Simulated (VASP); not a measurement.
Input:

```
SrTiO3
1.0
    3.91316     0.00000     0.00000
    0.00000     3.91316     0.00000
    0.00000     0.00000     3.91316
Sr Ti O
1 1 3
Cartesian
  0.00000   0.00000   0.00000
  1.95658   1.95658   1.95658
  1.95658   0.00000   1.95658
  0.00000   1.95658   1.95658
  1.95658   1.95658   0.00000
```

Computed with r2SCAN meta-GGA, VASP's PBE PAW potentials (set 64) (plane waves; VASP). Settings: 600 eV cut-off, 8×8×8 Γ-centred mesh, Gaussian smearing of 0.050 eV, potentials Sr_sv Ti_sv O.

Each row applies one change to this cell, which was relaxed at other settings and keeps the small stress of the first row; at a fixed cut-off the stress holds a Pulay part, so it need not integrate to ΔE exactly. Stress is in GPa, positive when the cell is compressed; gaps are those on the k-mesh, and 0.00 means metallic.

| change | ΔE (meV/atom) | σxx | σyy | σzz | largest shear component, with its sign (GPa) | largest force (eV/Å) | gap (eV) |
|---|---|---|---|---|---|---|---|
| none | 0.0 | -0.13 | -0.13 | -0.13 | 0.00 | 0.000 | 2.26 |
| shear strain γ_xy = +0.5 % | 0.1 | -0.13 | -0.13 | -0.13 | -0.61 | 0.000 | 2.25 |
| shear strain γ_xy = -0.5 % | 0.1 | -0.13 | -0.13 | -0.13 | 0.61 | 0.000 | 2.25 |
| shear strain γ_xy = +1.0 % | 0.5 | -0.12 | -0.12 | -0.13 | -1.22 | 0.000 | 2.24 |
| shear strain γ_xy = -1.0 % | 0.5 | -0.12 | -0.12 | -0.13 | 1.22 | 0.000 | 2.24 |
| shear strain γ_xy = +1.5 % | 1.0 | -0.11 | -0.11 | -0.12 | -1.83 | 0.000 | 2.23 |
| shear strain γ_xy = -1.5 % | 1.0 | -0.11 | -0.11 | -0.12 | 1.83 | 0.000 | 2.23 |
| shear strain γ_xy = +2.0 % | 1.8 | -0.09 | -0.09 | -0.11 | -2.44 | 0.000 | 2.22 |
| shear strain γ_xy = -2.0 % | 1.8 | -0.10 | -0.10 | -0.11 | 2.44 | 0.000 | 2.22 |
| shear strain γ_xy = +2.5 % | 2.9 | -0.07 | -0.07 | -0.10 | -3.05 | 0.000 | 2.20 |
| shear strain γ_xy = -2.5 % | 2.9 | -0.07 | -0.07 | -0.10 | 3.05 | 0.000 | 2.20 |
| shear strain γ_xy = +3.0 % | 4.1 | -0.05 | -0.05 | -0.08 | -3.66 | 0.000 | 2.19 |
| shear strain γ_xy = -3.0 % | 4.1 | -0.05 | -0.05 | -0.08 | 3.66 | 0.000 | 2.19 |

Failed runs are left out, and for metals the shear rows, which the mesh's noise covers.

The compound is SrTiO3 in the cubic perovskite structure, the ideal cubic form; the compound is cubic at room temperature and distorts, by rotation of the TiO6 octahedra, at low temperature.
